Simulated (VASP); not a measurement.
VASP runs on Ta2N (space group P-3m1) share one base input (PBE GGA, plane waves, VASP's PBE PAW potentials (set 64)) and change the settings named in each case.

**POSCAR**
```
Ta2N
3.0854670
  1.0000000000   0.0000000000   0.0000000000
 -0.4999998379   0.8660254671   0.0000000000
  0.0000000000   0.0000000000   1.5644260658
Ta N
2 1
Direct
  0.6666670000   0.3333330000   0.7452900000
  0.3333330000   0.6666670000   0.2547100000
  0.0000000000   0.0000000000   0.0000000000
```

**INCAR**
```
SYSTEM = Ta2N
PREC = Accurate
ENCUT = 400
EDIFF = 1E-6
NELM = 100
ALGO = Normal
LREAL = .FALSE.
LASPH = .TRUE.
ISMEAR = -1
SIGMA = 0.136
GGA = PE
LMAXMIX = 6
LWAVE = .FALSE.
LCHARG = .FALSE.
ISIF = 2
```

### KPOINTS
```
K-points
0
G
  14 14 8
```

POTCAR, in this order: Ta_pv N (PBE.64 set). Program: vasp_std.

Problem. The input is changed, and against the base run the pressure decreases by 12.95 GPa; the largest force rises by 0.045 eV/Å. Which change was made?
A. KPOINTS 6×6×3 Γ-centred mesh
B. GGA removed, POTCAR Ta_pv N (LDA.64 set)
C. LDAU = .TRUE., LDAUJ = 0 0, LDAUL = 2 -1, LDAUTYPE = 2, LDAUU = 4.0 0
D. GGA_COMPAT = .FALSE., LNONCOLLINEAR = .TRUE., LSORBIT = .TRUE., MAGMOM = 0.0 0.0 0.0 0.0 0.0 0.0 0.0 0.0 0.0, program vasp_ncl

Solution. B, GGA removed, POTCAR Ta_pv N (LDA.64 set)

At this cut-off the stress carries a Pulay error, which pulls relaxed volumes low.

The structure comes from a computed database's Ta2N entry; how it stands against other phases isn't given here. The cell was not relaxed at this level, forces remain on its atoms, and it may have been scaled. The electron count is odd and the run is not spin-polarised, which forces a metal. VASP warned that the highest band is occupied, so more bands are needed.
